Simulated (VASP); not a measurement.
These are PBEsol GGA, VASP's PBE PAW potentials (set 64) (plane waves; VASP 6.6.1) values and carry that method's errors.

A VASP calculation is set up with these files.

KPOINTS:
```
Regular mesh
0
Gamma
 8 8 5
0 0 0
```

File POSCAR:
```
SnS2
1
    1.7879022362    -3.0967377827     0.0000000000
    1.7879022362     3.0967377827     0.0000000000
    0.0000000000     0.0000000000     5.9238223214
Sn S
1 2
Direct
  0.0000000000   0.0000000000   0.0000000000
  0.3333330000   0.6666670000   0.2436858670
  0.6666670000   0.3333330000   0.7563141330
```

**INCAR**
```
# general
SYSTEM   =  SnS2
PREC     =  Accurate
ENCUT    =  520
LREAL    =  F   # projection in real space or not
LASPH    =  T   # aspherical one-centre terms

# electronic loop
EDIFF    =  1E-7
NELM     =  100
ALGO     =  Normal   # blocked Davidson
LMAXMIX  =  4   # l cut-off of mixed one-centre charges

# smearing
ISMEAR   =  0
SIGMA    =  0.05

# functional
GGA      =  PS

# ions
IBRION   =  2   # conjugate gradients
NSW      =  30   # most ionic steps
ISIF     =  4
EDIFFG   =  -0.01

# output
LWAVE    =  F
LCHARG   =  F
```

POTCAR, in this order: Sn_d S (PBE.64 set). Program: vasp_std.

The resulting files:

OSZICAR:
```
       N       E                     dE             d eps       ncg     rms          rms(c)
DAV:   1     0.203203694728E+03    0.20320E+03   -0.12838E+04  1369   0.186E+03
DAV:   2     0.751660633662E+01   -0.19569E+03   -0.19230E+03  1496   0.413E+02
DAV:   3    -0.140099069907E+02   -0.21527E+02   -0.20957E+02  1768   0.125E+02
DAV:   4    -0.146627890000E+02   -0.65288E+00   -0.65222E+00  1753   0.232E+01
DAV:   5    -0.146789465352E+02   -0.16158E-01   -0.16155E-01  2132   0.359E+00    0.947E+00
DAV:   6    -0.142471132962E+02    0.43183E+00   -0.94737E-01  2046   0.125E+01    0.648E+00
DAV:   7    -0.142049549286E+02    0.42158E-01   -0.33197E-01  1821   0.469E+00    0.148E+00
DAV:   8    -0.142007117839E+02    0.42431E-02   -0.37842E-02  1761   0.223E+00    0.672E-01
DAV:   9    -0.142007115165E+02    0.26738E-06   -0.24091E-03  1741   0.394E-01    0.144E-01
DAV:  10    -0.142007040226E+02    0.74940E-05   -0.27229E-04  1892   0.158E-01    0.967E-02
DAV:  11    -0.142007235440E+02   -0.19521E-04   -0.40562E-05  1643   0.437E-02    0.159E-02
DAV:  12    -0.142007260713E+02   -0.25273E-05   -0.21774E-06  1969   0.117E-02    0.967E-03
DAV:  13    -0.142007268642E+02   -0.79291E-06   -0.15277E-06  1616   0.107E-02    0.238E-03
DAV:  14    -0.142007268813E+02   -0.17031E-07   -0.70731E-08  1546   0.245E-03
   1 F= -.14200727E+02 E0= -.14200727E+02  d E =-.142007E+02
       N       E                     dE             d eps       ncg     rms          rms(c)
DAV:   1    -0.142231824539E+02   -0.22456E-01   -0.25606E+00  1360   0.797E+00    0.611E-01
DAV:   2    -0.142339172119E+02   -0.10735E-01   -0.13684E-01  1759   0.273E+00    0.292E-01
DAV:   3    -0.142331383687E+02    0.77884E-03   -0.26962E-03  1753   0.466E-01    0.241E-01
DAV:   4    -0.142328857950E+02    0.25257E-03   -0.10840E-03  1703   0.278E-01    0.107E-01
DAV:   5    -0.142328670515E+02    0.18743E-04   -0.13956E-04  2077   0.134E-01    0.343E-02
DAV:   6    -0.142328671428E+02   -0.91234E-07   -0.15985E-05  1918   0.386E-02    0.159E-02
DAV:   7    -0.142328664431E+02    0.69971E-06   -0.34375E-06  1637   0.202E-02    0.904E-03
DAV:   8    -0.142328663878E+02    0.55228E-07   -0.59561E-07  1612   0.592E-03
   2 F= -.14232866E+02 E0= -.14232866E+02  d E =-.321395E-01
       N       E                     dE             d eps       ncg     rms          rms(c)
DAV:   1    -0.142334105856E+02   -0.54414E-03   -0.23440E+00  1360   0.762E+00    0.587E-01
DAV:   2    -0.142430981189E+02   -0.96875E-02   -0.12370E-01  1730   0.258E+00    0.263E-01
DAV:   3    -0.142424187307E+02    0.67939E-03   -0.24399E-03  1729   0.446E-01    0.210E-01
DAV:   4    -0.142422021300E+02    0.21660E-03   -0.96374E-04  1680   0.265E-01    0.921E-02
DAV:   5    -0.142421877533E+02    0.14377E-04   -0.12275E-04  1991   0.123E-01    0.348E-02
DAV:   6    -0.142421876300E+02    0.12331E-06   -0.12910E-05  1999   0.360E-02    0.155E-02
DAV:   7    -0.142421870039E+02    0.62618E-06   -0.30912E-06  1701   0.200E-02    0.922E-03
DAV:   8    -0.142421869577E+02    0.46124E-07   -0.53020E-07  1608   0.556E-03
   3 F= -.14242187E+02 E0= -.14242187E+02  d E =-.414601E-01
       N       E                     dE             d eps       ncg     rms          rms(c)
DAV:   1    -0.142945932517E+02   -0.52406E-01   -0.21998E+00  1367   0.107E+01    0.132E+00
DAV:   2    -0.142671674355E+02    0.27426E-01   -0.15336E-01  1624   0.388E+00    0.699E-01
DAV:   3    -0.142554768540E+02    0.11691E-01   -0.22439E-02  1825   0.135E+00    0.361E-01
DAV:   4    -0.142535535560E+02    0.19233E-02   -0.41197E-03  1831   0.851E-01    0.125E-01
DAV:   5    -0.142534317529E+02    0.12180E-03   -0.78443E-04  2080   0.317E-01    0.572E-02
DAV:   6    -0.142534351493E+02   -0.33965E-05   -0.14923E-04  1542   0.101E-01    0.196E-02
DAV:   7    -0.142534352520E+02   -0.10268E-06   -0.12979E-05  1647   0.411E-02    0.741E-03
DAV:   8    -0.142534351585E+02    0.93483E-07   -0.21797E-06  2125   0.134E-02    0.366E-03
DAV:   9    -0.142534354165E+02   -0.25793E-06   -0.37312E-07  1603   0.589E-03    0.115E-03
DAV:  10    -0.142534354034E+02    0.13051E-07   -0.27631E-08   806   0.191E-03
   4 F= -.14253435E+02 E0= -.14253435E+02  d E =-.112484E-01
       N       E                     dE             d eps       ncg     rms          rms(c)
DAV:   1    -0.142810865559E+02   -0.27651E-01   -0.13527E+00  1368   0.838E+00    0.104E+00
DAV:   2    -0.142646476082E+02    0.16439E-01   -0.93544E-02  1649   0.311E+00    0.549E-01
DAV:   3    -0.142574591046E+02    0.71885E-02   -0.13531E-02  1813   0.111E+00    0.284E-01
DAV:   4    -0.142562809771E+02    0.11781E-02   -0.25636E-03  1872   0.674E-01    0.960E-02
DAV:   5    -0.142562103018E+02    0.70675E-04   -0.49104E-04  2046   0.246E-01    0.424E-02
DAV:   6    -0.142562118640E+02   -0.15622E-05   -0.91853E-05  1495   0.805E-02    0.152E-02
DAV:   7    -0.142562120981E+02   -0.23417E-06   -0.78448E-06  1663   0.332E-02    0.632E-03
DAV:   8    -0.142562120441E+02    0.54083E-07   -0.11513E-06  2000   0.975E-03    0.319E-03
DAV:   9    -0.142562122003E+02   -0.15624E-06   -0.20701E-07  1407   0.450E-03    0.800E-04
DAV:  10    -0.142562121922E+02    0.81145E-08   -0.20181E-08   790   0.182E-03
   5 F= -.14256212E+02 E0= -.14256212E+02  d E =-.140252E-01
```

File OUTCAR:
```
------------------------ aborting loop because EDIFF is reached ----------------------------------------
  FORCE on cell =-STRESS in cart. coord.  units (eV):
  Direction    XX          YY          ZZ          XY          YZ          ZX
  --------------------------------------------------------------------------------------
  Total        0.5320604      0.5320605      0.5133791      0.0000000     -0.0000000      0.0000000
  in kB       12.9954493     12.9954523     12.5391620      0.0000000     -0.0000000      0.0000000
  external PRESSURE =      12.8433545 kB  Pullay stress =       0.0000000 kB
  volume of cell :       65.60
      direct lattice vectors                 reciprocal lattice vectors
     1.817232113 -3.147538707  0.000000000     0.275143718 -0.158854282 -0.000000000
     1.817232113  3.147538707 -0.000000000     0.275143718  0.158854282  0.000000000
    -0.000000000 -0.000000000  5.734145939     0.000000000  0.000000000  0.174393887
  FREE ENERGIE OF THE ION-ELECTRON SYSTEM (eV)
  ---------------------------------------------------
  free  energy   TOTEN  =       -14.2562121922 eV

  energy  without entropy=      -14.2562121922  energy(sigma->0) =      -14.25621219

 reached required accuracy - stopping structural energy minimisation
```
(Selected blocks of OUTCAR.)

CONTCAR:
```
SnS2
   1.00000000000000
     1.8172321131058990   -3.1475387067791809    0.0000000000000000
     1.8172321131058990    3.1475387067791809   -0.0000000000000000
    -0.0000000000000000   -0.0000000000000001    5.7341459393687311
  Sn              S
     1     2
Direct
     0.0000000000000000    0.0000000000000000    1.0000000000000000
     0.3333330000000032    0.6666669999999968    0.2571506861522851
     0.6666669999999968    0.3333330000000032    0.7428493138477220
```

Without a dispersion term in the relaxation, distances and binding between the weakly bound layers, chains or molecules are unreliable, and so is what depends on them.

The compound is SnS2 in the 1T layered structure. This cell is one point of a volume scan, at 0.94 of the reference volume. Symmetry was kept, so distortions that lower it aren't found.
